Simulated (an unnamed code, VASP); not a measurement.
# MgF2 (1T-MgF2, 1 layer) in two plane-wave programs, part 2 of 2

Aim: how closely do two programs agree when they are given the same cell, functional and k mesh? Of the first pair: The structure shown is the start of the unnamed-code relaxation below; VASP solves that cell, so the two are compared at the walk's first step.

VASP 6.6.1 and the unnamed code.

So far: Starting point; the unnamed code: relaxation, PBE.

## (3) VASP: single point, PBE, start cell, pair 1

Level of this step: VASP Kohn-Sham DFT of a periodic cell, PBE, VASP PAW PBE potentials, recommended; plane waves and PAW (F, Mg) (VASP).

The same cell, functional, mesh and smearing now go to VASP, with its own data sets.

Lines of VASP's logs that name or quote its potential files are left out.

Contents of INCAR:

```
SYSTEM = MgF2
ALGO = Normal
DIPOL = 0.5 0.5 0.500
EDIFF = 1E-6
ENCUT = 520
GGA = PE
IDIPOL = 3
ISIF = 2
ISMEAR = -1
LASPH = .True.
LCHARG = .False.
LDIPOL = .True.
LREAL = .False.
LWAVE = .False.
NBANDS = 15
NELM = 80
PREC = Accurate
SIGMA = 0.05
```

Contents of POSCAR:

```
MgF2
1.0
    3.1000000000      0.0000000000      0.0000000000
   -1.5500000000      2.6846787517      0.0000000000
    0.0000000000      0.0000000000     23.7888543820
F Mg
2 1
Direct
    0.6666666667      0.3333333333      0.4624014180
    0.3333333333      0.6666666667      0.5375985820
    0.0000000000      0.0000000000      0.5000000000
```

Contents of KPOINTS:

```
k-points
0
Gamma
  12 12 1
  0 0 0
```

PAW data sets: F and Mg (PBE family, release 64).

Launch:

```console
$ mpirun -np 1 vasp_std > vasp.out
```

Numbers of over 12 decimals in the logs are rounded to 6 here.

Log:

```text
[banner, memory and clock lines left out]
POSCAR found type information on POSCAR F Mg
 POSCAR found :  2 types and       3 ions
 LDA part: xc-table for (Slater+PW92), standard interpolation
 POSCAR, INCAR and KPOINTS ok, starting setup
 FFT: planning ... GRIDC
 FFT: planning ... GRID_SOFT
 FFT: planning ... GRID
 WAVECAR not read
 entering main loop
N       E                     dE             d eps       ncg     rms          rms(c)
DAV:   1     0.134164152359E+03    0.13416E+03   -0.61334E+03   642   0.764E+02
DAV:   2    -0.346465814314E+01   -0.13763E+03   -0.12445E+03   939   0.193E+02
DAV:   3    -0.167393826039E+02   -0.13275E+02   -0.13186E+02   724   0.718E+01
DAV:   4    -0.168879573794E+02   -0.14857E+00   -0.14855E+00   675   0.851E+00
DAV:   5    -0.168892838159E+02   -0.13264E-02   -0.13264E-02   654   0.765E-01    0.727E+00
DAV:   6    -0.154313087271E+02    0.14580E+01   -0.51984E+00   766   0.174E+01    0.220E+00
DAV:   7    -0.154277426964E+02    0.35660E-02   -0.12512E-01   696   0.182E+00    0.150E+00
DAV:   8    -0.154243662442E+02    0.33765E-02   -0.45260E-02   759   0.222E+00    0.237E-01
DAV:   9    -0.154225421432E+02    0.18241E-02   -0.86359E-03   759   0.661E-01    0.984E-02
DAV:  10    -0.154219423573E+02    0.59979E-03   -0.52938E-04   759   0.169E-01    0.473E-02
DAV:  11    -0.154219985345E+02   -0.56177E-04   -0.17736E-04   668   0.976E-02    0.208E-02
DAV:  12    -0.154222809081E+02   -0.28237E-03   -0.41707E-04   710   0.111E-01    0.879E-03
DAV:  13    -0.154225537851E+02   -0.27288E-03   -0.14328E-05   619   0.233E-02    0.827E-03
DAV:  14    -0.154229964602E+02   -0.44268E-03   -0.42292E-05   598   0.367E-02    0.413E-03
DAV:  15    -0.154230916939E+02   -0.95234E-04   -0.40658E-06   626   0.991E-03    0.273E-03
DAV:  16    -0.154231404033E+02   -0.48709E-04   -0.21211E-06   583   0.995E-03    0.132E-03
DAV:  17    -0.154231576276E+02   -0.17224E-04   -0.59086E-07   527   0.493E-03    0.421E-04
DAV:  18    -0.154231625462E+02   -0.49185E-05   -0.11881E-07   495   0.174E-03    0.199E-04
DAV:  19    -0.154231635441E+02   -0.99792E-06   -0.31206E-08   488   0.105E-03
   1 F= -.15423164E+02 E0= -.15423164E+02  d E =-.402065E-10
```

From OUTCAR (step 3):

```text
 ion  position               nearest neighbor table
   1  0.667  0.333  0.462-   3 2.00   3 2.00   3 2.00
   2  0.333  0.667  0.538-   3 2.00   3 2.00   3 2.00
   3  0.000  0.000  0.500-   1 2.00   2 2.00   2 2.00   1 2.00   1 2.00   2 2.00

----------------------------------------------------------------------------------------

  volume of cell :     197.9828

  direct lattice vectors                    reciprocal lattice vectors
     3.100000000  0.000000000  0.000000000     0.322580645  0.186242022  0.000000000
    -1.550000000  2.684678752  0.000000000     0.000000000  0.372484045  0.000000000
     0.000000000  0.000000000 23.788854382     0.000000000  0.000000000  0.042036493

 Following reciprocal coordinates:
            Coordinates               Weight
  0.000000  0.000000  0.000000      1.000000
  0.083333  0.000000  0.000000      6.000000
  0.166667  0.000000  0.000000      6.000000
  0.250000  0.000000  0.000000      6.000000
  0.333333  0.000000  0.000000      6.000000
  0.416667 -0.000000  0.000000      6.000000
  0.500000  0.000000  0.000000      3.000000
  0.083333  0.083333  0.000000      6.000000
  0.166667  0.083333  0.000000     12.000000
  0.250000  0.083333  0.000000     12.000000
  0.333333  0.083333  0.000000     12.000000
  0.416667  0.083333  0.000000     12.000000
  0.166667  0.166667  0.000000      6.000000
  0.250000  0.166667  0.000000     12.000000
  0.333333  0.166667  0.000000     12.000000
  0.416667  0.166667  0.000000      6.000000
  0.250000  0.250000  0.000000      6.000000
  0.333333  0.250000  0.000000     12.000000
  0.333333  0.333333  0.000000      2.000000
   k-points           NKPTS =     19   k-points in BZ     NKDIM =     19   number of bands    NBANDS=     15
   number of dos      NEDOS =    301   number of ions     NIONS =      3
   total plane-waves  NPLWV = 103680
   dimension x,y,z NGX =    24 NGY =   24 NGZ =  180
   dimension x,y,z NGXF=    48 NGYF=   48 NGZF=  360
[...]
3     -11.2434      2.00000
      4     -10.6122      2.00000
      5      -9.8125      2.00000
      6      -8.8705      2.00000
      7      -8.7193      2.00000
      8      -8.5143      2.00000
      9       4.4474      0.00000
     10       4.5569      0.00000
     11       5.0306      0.00000
     12       5.3174      0.00000
     13       6.5032      0.00000
     14       6.5226      0.00000
     15       6.7257      0.00000

 k-point     8 :       0.0833    0.0833    0.0000
  band No.  band energies     occupation
      1     -28.4956      2.00000
      2     -27.6223      2.00000
      3     -10.2282      2.00000
      4      -9.8595      2.00000
      5      -9.5548      2.00000
      6      -8.9212      2.00000
      7      -8.7389      2.00000
      8      -8.3402      2.00000
      9      -0.0952      0.00000
     10       1.0274      0.00000
     11       1.7733      0.00000
     12       2.2329      0.00000
     13       2.3478      0.00000
     14       3.3571      0.00000
     15       3.5649      0.00000

 k-point     9 :       0.1667    0.0833    0.0000
  band No.  band energies     occupation
      1     -28.3905      2.00000
      2     -27.6380      2.00000
      3     -10.3464      2.00000
      4     -10.1702      2.00000
      5      -9.6715      2.00000
      6      -9.0297      2.00000
      7      -8.7906      2.00000
      8      -8.2550      2.00000
      9       0.6636      0.00000
     10       1.5620      0.00000
     11       2.3587      0.00000
     12       2.8077      0.00000
     13       2.9441      0.00000
     14       3.9402      0.00000
     15       4.1362      0.00000

 k-point    10 :       0.2500    0.0833    0.0000
  band No.  band energies     occupation
      1     -28.2566      2.00000
      2     -27.6672      2.00000
      3     -10.6697      2.00000
      4     -10.3778      2.00000
      5      -9.7708      2.00000
      6      -9.0250      2.00000
      7      -8.8413      2.00000
      8      -8.2503      2.00000
      9       1.6497      0.00000
     10       2.3528      0.00000
     11       3.2315      0.00000
     12       3.6637      0.00000
     13       3.8149      0.00000
     14       4.7854      0.00000
     15       4.9706      0.00000

------------------------ aborting loop because EDIFF is reached ----------------------------------------

 vacuum level on the upper side and lower side of the slab       (xc-potential included)        -0.010        -0.010

  FORCE on cell =-STRESS in cart. coord.  units (eV):
  Direction    XX          YY          ZZ          XY          YZ          ZX
  --------------------------------------------------------------------------------------
  augment    35.81872    35.81880    36.82911     0.00007     0.00000    -0.00000
  -------------------------------------------------------------------------------------
  Total        0.6628951      0.6628951      0.8279338      0.0000000      0.0000000      0.0000000
  in kB        5.3644824      5.3644824      6.7000595      0.0000000      0.0000000      0.0000000
  external PRESSURE =       5.8096748 kB  Pullay stress =       0.0000000 kB

 VOLUME and BASIS-vectors are now :
 -----------------------------------------------------------------------------
  energy-cutoff  :      520.00
  volume of cell :      197.98
      direct lattice vectors                 reciprocal lattice vectors
     3.100000000  0.000000000  0.000000000     0.322580645  0.186242022  0.000000000
    -1.550000000  2.684678752  0.000000000     0.000000000  0.372484045  0.000000000
     0.000000000  0.000000000 23.788854382     0.000000000  0.000000000  0.042036493

 POSITION                                       TOTAL-FORCE (eV/Angst)
 -----------------------------------------------------------------------------------
      1.55000      0.89489     11.00000        -0.000000      0.000000     -0.508122
     -0.00000      1.78979     12.78885         0.000000     -0.000000      0.508122
      0.00000      0.00000     11.89443         0.000000     -0.000000     -0.000000
 -----------------------------------------------------------------------------------
    total drift:                               -0.000000      0.000000     -0.000000

  FREE ENERGIE OF THE ION-ELECTRON SYSTEM (eV)
  ---------------------------------------------------
  free  energy   TOTEN  =       -15.4231635441 eV

  energy  without entropy=      -15.4231635440  energy(sigma->0) =      -15.42316354

 vacuum level on the upper side and lower side of the slab         1.318         1.318

[... 9 further parts left out ...]
```

## (4) Differences

Known differences besides the potentials themselves: the data sets hold 24 valence electrons in the unnamed code (on its default PAW (the set named soft_2) files) and 16 in VASP; the cutoff is 420 eV in the unnamed code and 520 eV in VASP. Total energies have different zeros and are not compared.

Forces (eV/Å; atoms numbered as in POSCAR):

| atom | unnamed code x, y, z | VASP x, y, z |
| --- | --- | --- |
| F1 | 0.000, 0.000, -0.541 | 0.000, 0.000, -0.508 |
| F2 | 0.000, 0.000, 0.541 | 0.000, 0.000, 0.508 |
| Mg3 | 0.000, 0.000, 0.000 | 0.000, 0.000, 0.000 |

The forces differ by 15 meV/Å r.m.s., which is 6.4 % of the r.m.s. force of 0.240 eV/Å (both taken over all components). Where the cell holds vacuum, a pressure given here is an average over it and none of the material.

## (5) the unnamed code: relaxation, PBE

This run makes the geometry at which the two programs are then compared.

The structure compared here is the end of the unnamed-code relaxation.

This is the run of step 2 again, met here at its other cell.

## (6) VASP: single point, PBE, cell relaxed in part, pair 2

The same cell, functional, mesh and smearing now go to VASP, with its own data sets.

Contents of INCAR:

```
SYSTEM = MgF2
  PREC = Accurate
  ENCUT = 520
  EDIFF = 1E-7
  ISMEAR = -1
  SIGMA = 0.05
  LREAL = .FALSE.
  LASPH = .TRUE.
  NELM = 100
  ALGO = Normal
  ISIF = 2
  LWAVE = .FALSE.
  LCHARG = .FALSE.
  LDIPOL = .TRUE.
  IDIPOL = 3
  DIPOL = 0.5 0.5 0.500
  GGA = PE
  NBANDS = 15
```

Contents of POSCAR:

```
MgF2
1.0
    3.1089796676      0.0000000000      0.0000000000
   -1.5544898338      2.6924553720      0.0000000000
    0.0000000000      0.0000000000     23.7888543820
F Mg
2 1
Direct
    0.6666666667      0.3333333333      0.4603630334
    0.3333333333      0.6666666667      0.5396369674
    0.0000000000      0.0000000000      0.4999999991
```

Contents of KPOINTS:

```
Automatic mesh
0
G
  12 12 1
  0 0 0
```

Launch:

```console
$ mpirun -np 1 vasp_std > vasp.out
```

Log:

```text
[... set-up lines as in an earlier step ...]
 entering main loop
N       E                     dE             d eps       ncg     rms          rms(c)
DAV:   1     0.132381085537E+03    0.13238E+03   -0.61761E+03   666   0.761E+02
DAV:   2    -0.398554410742E+01   -0.13637E+03   -0.12224E+03   977   0.191E+02
DAV:   3    -0.167425133669E+02   -0.12757E+02   -0.12693E+02   710   0.699E+01
DAV:   4    -0.168626102978E+02   -0.12010E+00   -0.12008E+00   647   0.795E+00
[...]
DAV:  18    -0.154474641008E+02   -0.89261E-06   -0.49807E-08   523   0.157E-03    0.213E-04
DAV:  19    -0.154474649104E+02   -0.80960E-06   -0.15785E-08   495   0.889E-04    0.104E-04
DAV:  20    -0.154474649700E+02   -0.59644E-07   -0.16272E-09   516   0.252E-04
   1 F= -.15447465E+02 E0= -.15447465E+02  d E =-.342283E-10
```

From OUTCAR (step 6):

```text
 POSITION                                       TOTAL-FORCE (eV/Angst)
 -----------------------------------------------------------------------------------
      1.55449      0.89749     10.95151         0.000000     -0.000000      0.036403
     -0.00000      1.79497     12.83735        -0.000000      0.000000     -0.036403
      0.00000      0.00000     11.89443         0.000000      0.000000      0.000000
 -----------------------------------------------------------------------------------
    total drift:                               -0.000000      0.000000     -0.000040

  FREE ENERGIE OF THE ION-ELECTRON SYSTEM (eV)
  ---------------------------------------------------
  free  energy   TOTEN  =       -15.4474649700 eV

  energy  without entropy=      -15.4474649700  energy(sigma->0) =      -15.44746497
```

## (7) Comparison

What differs besides the data sets and the points named for the pairs above, as far as they apply: the data sets hold 24 valence electrons in the unnamed code (on its default PAW (the set named soft_2) files) and 16 in VASP; the unnamed code's pressure holds a Pulay correction, VASP's none. Total energies have different zeros and are not compared.

The two programs side by side:

| quantity | unnamed code | VASP | difference |
| --- | --- | --- | --- |
| pressure (GPa) | 0.02 | -0.11 | +0.12 |
| gap on the k mesh (eV) | 7.439 | 7.410 | +0.029 |

The largest component of a force difference here is 32 meV/Å. A gap on the mesh is an upper bound, since the band edges may lie between its points. Where the cell holds vacuum, a pressure given here is an average over it and none of the material.

## (8) Results

| Property | Result |
| --- | --- |
| r.m.s. force difference (single point, PBE, start cell, pair 1) | 6.4 % of the r.m.s. force |
| r.m.s. force difference (single point, PBE, cell relaxed in part, pair 2) | 15 meV/Å |

The r.m.s. force difference is 6.4 % of the r.m.s. force (single point, PBE, start cell, pair 1), beyond the 3 % picked in this series as the mark of a large difference. The data sets hold unlike numbers of valence electrons (24 in the unnamed code and 16 in VASP), so part of the differences may come from the potentials. What causes the difference of the single point, PBE, start cell, pair 1 pair stays open here. What causes the difference of the single point, PBE, cell relaxed in part, pair 2 pair stays open here. How closely two codes agree says nothing of how well the functional describes the real material.

[Lines on the potential files, build, host, timing and source positions are cut from VASP's logs without a mark.]

[Logs are printed without paths, hosts, clocks, repeated set-up lines and the standing remarks that a program may print on its own settings, such as how far it seeks lower states.]

[Hosts, paths, dates, database ids (printed as entryN), source tags and the programs' standing remarks are cut or masked in the printed files.]

[VASP runs that did not converge can be left out without a line of their own.]
